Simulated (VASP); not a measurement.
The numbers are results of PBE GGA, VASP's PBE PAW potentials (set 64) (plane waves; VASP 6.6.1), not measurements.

The input files of a VASP run:

### INCAR
```
SYSTEM  =  Mg2Sn
LMAXMIX  =  4
LASPH  =  .TRUE.   ! aspherical one-centre terms
EDIFF  =  1E-6   ! SCF stop (eV)
LWAVE  =  .FALSE.
ISMEAR  =  1
LREAL  =  .FALSE.
LCHARG  =  .FALSE.
EDIFFG  =  -0.02
IBRION  =  2
GGA  =  PE
SIGMA  =  0.1   ! width (eV)
ISIF  =  3
ALGO  =  Normal   ! blocked Davidson
NSW  =  60
PREC  =  Accurate
NELM  =  100   ! most electronic steps
ENCUT  =  350   ! plane-wave cut-off (eV)
```

**POSCAR**
```
Mg2Sn
1
   -0.0000000000     3.4099314882     3.4099314882
    3.4099314882     0.0000000000     3.4099314882
    3.4099314882     3.4099314882     0.0000000000
Mg Sn
2 1
Direct
  0.2500000000   0.2500000000   0.2500000000
  0.7500000000   0.7500000000   0.7500000000
  1.0000000000   1.0000000000   1.0000000000
```

File KPOINTS:
```
Regular mesh
0
gamma
7 7 7
0 0 0
```

POTCAR, in this order: Mg Sn_d (PBE.64 set). Program: vasp_std.

Output of the run:

### OSZICAR
```
       N       E                     dE             d eps       ncg     rms          rms(c)
DAV:   1     0.791494700175E+02    0.79149E+02   -0.69318E+03   520   0.108E+03
DAV:   2    -0.229809475451E+01   -0.81448E+02   -0.80248E+02   545   0.266E+02
DAV:   3    -0.758894181731E+01   -0.52908E+01   -0.52633E+01   650   0.729E+01
DAV:   4    -0.771505771687E+01   -0.12612E+00   -0.12609E+00   641   0.125E+01
DAV:   5    -0.771972047263E+01   -0.46628E-02   -0.46626E-02   722   0.201E+00    0.318E+00
DAV:   6    -0.748040008543E+01    0.23932E+00   -0.27615E-01   630   0.232E+00    0.178E+00
DAV:   7    -0.741869788631E+01    0.61702E-01   -0.21703E-01   630   0.308E+00    0.476E-01
DAV:   8    -0.742006541570E+01   -0.13675E-02   -0.16255E-02   620   0.172E+00    0.168E-01
DAV:   9    -0.742029660347E+01   -0.23119E-03   -0.18284E-03   650   0.531E-01    0.430E-02
DAV:  10    -0.742025570131E+01    0.40902E-04   -0.17767E-04   591   0.853E-02    0.175E-02
DAV:  11    -0.742026996001E+01   -0.14259E-04   -0.59825E-05   578   0.731E-02    0.136E-02
DAV:  12    -0.742026997042E+01   -0.10406E-07   -0.22597E-06   631   0.168E-02
   1 F= -.74202700E+01 E0= -.74203334E+01  d E =-.742027E+01
       N       E                     dE             d eps       ncg     rms          rms(c)
DAV:   1    -0.742931824380E+01   -0.90483E-02   -0.17141E-01   645   0.684E+00    0.472E-01
DAV:   2    -0.742244545773E+01    0.68728E-02   -0.13125E-02   640   0.190E+00    0.211E-01
DAV:   3    -0.742108417219E+01    0.13613E-02   -0.33936E-03   640   0.929E-01    0.421E-02
DAV:   4    -0.742099883659E+01    0.85336E-04   -0.13698E-04   564   0.987E-02    0.120E-02
DAV:   5    -0.742099231863E+01    0.65180E-05   -0.81763E-06   775   0.207E-02    0.429E-03
DAV:   6    -0.742099218292E+01    0.13571E-06   -0.29235E-06   331   0.278E-02
   2 F= -.74209922E+01 E0= -.74211105E+01  d E =-.722213E-03
```

OUTCAR:
```
------------------------ aborting loop because EDIFF is reached ----------------------------------------
  FORCE on cell =-STRESS in cart. coord.  units (eV):
  Direction    XX          YY          ZZ          XY          YZ          ZX
  --------------------------------------------------------------------------------------
  Total       -0.0305266     -0.0305266     -0.0305266      0.0000000      0.0000000     -0.0000000
  in kB       -0.6211686     -0.6211686     -0.6211686      0.0000000      0.0000000     -0.0000000
  external PRESSURE =      -0.6211686 kB  Pullay stress =       0.0000000 kB
  volume of cell :       78.74
      direct lattice vectors                 reciprocal lattice vectors
     0.000000000  3.401858920  3.401858920    -0.146978464  0.146978464  0.146978464
     3.401858920 -0.000000000  3.401858920     0.146978464 -0.146978464  0.146978464
     3.401858920  3.401858920 -0.000000000     0.146978464  0.146978464 -0.146978464
  FREE ENERGIE OF THE ION-ELECTRON SYSTEM (eV)
  ---------------------------------------------------
  free  energy   TOTEN  =        -7.4209921829 eV

  energy  without entropy=       -7.4213472219  energy(sigma->0) =       -7.42111053

 reached required accuracy - stopping structural energy minimisation
```
(Selected blocks of OUTCAR.)

### CONTCAR
```
Mg2Sn
   1.00000000000000
     0.0000000000000000    3.4018589200592135    3.4018589200592135
     3.4018589200592135   -0.0000000000000000    3.4018589200592135
     3.4018589200592135    3.4018589200592135   -0.0000000000000000
  Mg              Sn
     2     1
Direct
     0.2500000000000000    0.2500000000000000    0.2500000000000000
     0.7500000000000000    0.7500000000000000    0.7500000000000000
     1.0000000000000000    0.0000000000000000    0.0000000000000000
```

The compound is Mg2Sn in the antifluorite structure. This run relaxes it. Symmetry was kept, so distortions that lower it aren't found. The start is the result of an earlier pass.
